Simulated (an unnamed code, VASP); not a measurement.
# Cross-check of CuF between VASP and the unnamed code, part 2 of 3

One calculation is typed for both programs; each brings its own data sets and cutoff. How far apart do they land? The cell is generated by rule, not measured, and may not be a known phase. The cell is taken from a series of runs on this material, whose earlier steps may have relaxed or scaled it; both programs get it as it stands.

VASP 6.6.1 and the unnamed code.

So far: The starting structure; VASP: zone-centre phonons, PBEsol.

### 2. VASP: zone-centre phonons, PBEsol (continued)

Level of this step: PBEsol, no spin polarisation; plane waves and PAW (Cu, F); invented cell (VASP).

Parts of OUTCAR (step 2):

```text
ion  position               nearest neighbor table
   1  0.000  0.000  0.000-   3 1.84   4 1.84
   2  0.000  0.500  0.000-   3 1.84   4 1.84
   3  0.866  0.750  0.738-   1 1.84   2 1.84
   4  0.134  0.250  0.262-   1 1.84   2 1.84

  LATTYP: Found a simple monoclinic cell.
 ALAT       =     2.8075790213
 B/A-ratio  =     2.4657280135
 C/A-ratio  =     1.0023680460
 COS(beta)  =    -0.4985084198

 Subroutine GETGRP returns: Found  4 space group operations
 (whereof  2 operations were pure point group operations)

The static configuration has the point symmetry S_2 .
 The point group associated with its full space group is C_2h.

 Found    296 irreducible k-points:

   k-points           NKPTS =    296   k-points in BZ     NKDIM =    296   number of bands    NBANDS=     24

   dimension x,y,z NGX =    24 NGY =   56 NGZ =   24
   dimension x,y,z NGXF=    48 NGYF=  112 NGZF=   48

   ENCUT  =  600.0 eV  44.10 Ry    6.64 a.u.   5.61 13.83  5.62*2*pi/ulx,y,z

   NELECT =      36.0000    total number of electrons

 k-points in reciprocal lattice and weights: Automatic mesh
   0.00000000  0.00000000  0.00000000       0.001
   0.08333333  0.00000000  0.00000000       0.002
   0.16666667  0.00000000  0.00000000       0.002
   0.25000000  0.00000000  0.00000000       0.002
   0.33333333  0.00000000  0.00000000       0.002
   0.41666667  0.00000000  0.00000000       0.002
   0.50000000  0.00000000  0.00000000       0.001
   0.00000000  0.16666667  0.00000000       0.002
   0.08333333  0.16666667  0.00000000       0.005
[...]
0.000000000  6.922726243  0.000000000     0.000000000  0.144451761  0.000000000
    -1.402711846  0.000000000  2.439728650     0.000034318  0.000000000  0.409901379

 POSITION                                       TOTAL-FORCE (eV/Angst)
 -----------------------------------------------------------------------------------
      0.00000      0.00000      0.00000         0.000000      0.000000      0.000000
      0.00000      3.46136      0.00000        -0.000000      0.000000      0.000000
      1.39696      5.19204      1.80097        -0.000977      0.000000     -0.073543
      0.00791      1.73068      0.63853         0.000977      0.000000      0.073543
 -----------------------------------------------------------------------------------
    total drift:                                0.000000      0.000000     -0.000000

 MACROSCOPIC STATIC DIELECTRIC TENSOR (including local field effects in DFT)
 ------------------------------------------------------
           6.692332     0.000000    -0.005943
           0.000000     5.353130     0.000000
          -0.005943     0.000000     6.188291
 ------------------------------------------------------

 PIEZOELECTRIC TENSOR (including local field effects)  for field in x, y, z        (C/m^2)
          XX          YY          ZZ          XY          YZ          ZX
  --------------------------------------------------------------------------------
  x     0.00000     0.00000     0.00000     0.00000     0.00000     0.00000
  y     0.00000     0.00000     0.00000     0.00000     0.00000     0.00000
  z     0.00000     0.00000     0.00000     0.00000     0.00000     0.00000

 BORN EFFECTIVE CHARGES (including local field effects) (in |e|, cummulative output)
 ---------------------------------------------------------------------------------
 ion    1
    1     0.80901    -0.00112     0.00076
    2     0.00330     1.64973     0.25346
    3     0.00063    -0.10847     0.87329
 ion    2
    1     0.80901     0.00112     0.00076
    2    -0.00330     1.64973    -0.25346
    3     0.00063     0.10847     0.87329
 ion    3
    1    -0.80901     0.00000    -0.00076
    2     0.00000    -1.64973     0.00000
    3    -0.00063     0.00000    -0.87329
 ion    4
    1    -0.80901     0.00000    -0.00076
    2     0.00000    -1.64973     0.00000
    3    -0.00063     0.00000    -0.87329

 Eigenvectors and eigenvalues of the dynamical matrix
 ----------------------------------------------------

   1 f  =   18.391514 THz   115.557292 2PiTHz  613.474882 cm-1    76.061157 meV
             X         Y         Z           dx          dy          dz
      0.000000  0.000000  0.000000     0.001372    0.335499    0.110845
      0.000000  3.461363  0.000000    -0.001372    0.335499   -0.110845
      1.396957  5.192045  1.800965    -0.000000   -0.612497   -0.000000
      0.007910  1.730682  0.638529    -0.000000   -0.612497    0.000000

   2 f  =   16.907895 THz   106.235435 2PiTHz  563.986657 cm-1    69.925402 meV
             X         Y         Z           dx          dy          dz
      0.000000  0.000000  0.000000     0.000000   -0.000000   -0.000000
      0.000000  3.461363  0.000000     0.000000   -0.000000    0.000000
      1.396957  5.192045  1.800965    -0.000000    0.707107    0.000000
      0.007910  1.730682  0.638529     0.000000   -0.707107    0.000000

   3 f  =   11.932667 THz    74.975159 2PiTHz  398.030930 cm-1    49.349524 meV
             X         Y         Z           dx          dy          dz
      0.000000  0.000000  0.000000    -0.002222   -0.591018   -0.186273
      0.000000  3.461363  0.000000    -0.002222    0.591018   -0.186273
      1.396957  5.192045  1.800965     0.003809   -0.000000    0.340560
      0.007910  1.730682  0.638529     0.003809    0.000000    0.340560

   4 f  =    5.576572 THz    35.038633 2PiTHz  186.014410 cm-1    23.062837 meV
             X         Y         Z           dx          dy          dz
      0.000000  0.000000  0.000000    -0.000000    0.000000   -0.000000
      0.000000  3.461363  0.000000    -0.000000   -0.000000   -0.000000
      1.396957  5.192045  1.800965    -0.002165    0.000000   -0.707103
      0.007910  1.730682  0.638529     0.002165   -0.000000    0.707103

   5 f  =    5.015588 THz    31.513867 2PiTHz  167.301999 cm-1    20.742795 meV
             X         Y         Z           dx          dy          dz
      0.000000  0.000000  0.000000     0.001838   -0.388190    0.283985
      0.000000  3.461363  0.000000     0.001838    0.388190    0.283985
      1.396957  5.192045  1.800965    -0.001197    0.000000   -0.518321
      0.007910  1.730682  0.638529    -0.001197    0.000000   -0.518321

   6 f  =    3.099337 THz    19.473712 2PiTHz  103.382770 cm-1    12.817824 meV
             X         Y         Z           dx          dy          dz
      0.000000  0.000000  0.000000    -0.337054    0.002624   -0.000648
      0.000000  3.461363  0.000000    -0.337054   -0.002624   -0.000648
      1.396957  5.192045  1.800965     0.621581   -0.000000   -0.004951
      0.007910  1.730682  0.638529     0.621581   -0.000000   -0.004951

   7 f  =    2.036100 THz    12.793194 2PiTHz   67.916989 cm-1     8.420630 meV
             X         Y         Z           dx          dy          dz
      0.000000  0.000000  0.000000    -0.707041   -0.000509    0.009662
      0.000000  3.461363  0.000000     0.707041   -0.000509   -0.009662
      1.396957  5.192045  1.800965     0.000000   -0.000114   -0.000000
      0.007910  1.730682  0.638529    -0.000000   -0.000114    0.000000

   8 f  =    1.888941 THz    11.868569 2PiTHz   63.008303 cm-1     7.812030 meV
             X         Y         Z           dx          dy          dz
      0.000000  0.000000  0.000000    -0.009571    0.061251   -0.698240
      0.000000  3.461363  0.000000     0.009571    0.061251    0.698240
      1.396957  5.192045  1.800965    -0.000000   -0.092833    0.000000
      0.007910  1.730682  0.638529    -0.000000   -0.092833    0.000000

   9 f/i=    0.008172 THz     0.051346 2PiTHz    0.272588 cm-1     0.033797 meV
             X         Y         Z           dx          dy          dz
      0.000000  0.000000  0.000000     0.443359    0.000499    0.433379
      0.000000  3.461363  0.000000     0.443359   -0.000499    0.433379
      1.396957  5.192045  1.800965     0.242759   -0.000000    0.238083
      0.007910  1.730682  0.638529     0.242759   -0.000000    0.238083

  10 f/i=    0.016999 THz     0.106809 2PiTHz    0.567031 cm-1     0.070303 meV
             X         Y         Z           dx          dy          dz
      0.000000  0.000000  0.000000    -0.435682   -0.000146    0.443664
      0.000000  3.461363  0.000000    -0.435682    0.000146    0.443664
      1.396957  5.192045  1.800965    -0.233858    0.000000    0.242185
      0.007910  1.730682  0.638529    -0.233858    0.000000    0.242185

  11 f/i=    0.028186 THz     0.177096 2PiTHz    0.940174 cm-1     0.116567 meV
             X         Y         Z           dx          dy          dz
      0.000000  0.000000  0.000000     0.000377   -0.619426   -0.009015
      0.000000  3.461363  0.000000    -0.000377   -0.619426    0.009015
      1.396957  5.192045  1.800965    -0.000000   -0.340925    0.000000
      0.007910  1.730682  0.638529    -0.000000   -0.340925    0.000000

  12 f/i=    1.181677 THz     7.424697 2PiTHz   39.416511 cm-1     4.887022 meV
             X         Y         Z           dx          dy          dz
      0.000000  0.000000  0.000000     0.000000   -0.000000   -0.000000
      0.000000  3.461363  0.000000     0.000000   -0.000000    0.000000
      1.396957  5.192045  1.800965     0.707103   -0.000000   -0.002165
      0.007910  1.730682  0.638529    -0.707103   -0.000000    0.002165

 MACROSCOPIC STATIC DIELECTRIC TENSOR IONIC CONTRIBUTION
 ------------------------------------------------------
           8.728591     0.000000    -0.046466
           0.000000     1.704974    -0.000000
          -0.046466     0.000000     3.084939
 ------------------------------------------------------

 ELASTIC MODULI CONTR FROM IONIC RELAXATION (kBar)
 Direction    XX          YY          ZZ          XY          YZ          ZX
 --------------------------------------------------------------------------------
 XX          -2.3843    -93.3625    -15.9154      0.0000      0.0000     -0.2571
 YY         -93.3625  -3655.7467   -623.1895      0.0000      0.0000    -10.0660
 ZZ         -15.9154   -623.1895   -106.2341      0.0000      0.0000     -1.7159
 XY           0.0000      0.0000      0.0000     -0.0336     -3.6299     -0.0000
 YZ           0.0000      0.0000      0.0000     -3.6299   -392.0648     -0.0000
 ZX          -0.2571    -10.0660     -1.7159     -0.0000     -0.0000     -0.0277
 --------------------------------------------------------------------------------

 PIEZOELECTRIC TENSOR IONIC CONTR  for field in x, y, z        (C/m^2)
          XX          YY          ZZ          XY          YZ          ZX
  --------------------------------------------------------------------------------
  x    -0.00000     0.00000     0.00000    -0.00000    -0.00000    -0.00000
  y     0.00000     0.00000     0.00000    -0.00000    -0.00000    -0.00000
  z     0.00000     0.00000     0.00000     0.00000     0.00000     0.00000
```

This run has no spin polarisation, although Cu can carry a moment. The gap is read on the k-mesh alone, so it is an upper bound where the band edges lie off the mesh. Energies printed during the response cycles are not total energies of the cell. The dielectric response converges more slowly with the mesh than energies do, so tensor and charges may still move on a finer one. With imaginary modes the cell is no minimum, so the ionic parts of its dielectric, piezoelectric and elastic tensors have no meaning. The PAW data sets were made with PBE, which is usual practice but a small mismatch for other functionals.

(Continued in part 3 of 3.)

[Lines on the potential files, build, host, timing and source positions are cut from VASP's logs without a mark.]

[Logs are printed without paths, hosts, clocks, repeated set-up lines and the standing remarks that a program may print on its own settings, such as how far it seeks lower states.]

[Hosts, paths, dates, database ids (printed as entryN), source tags and the programs' standing remarks are cut or masked in the printed files.]
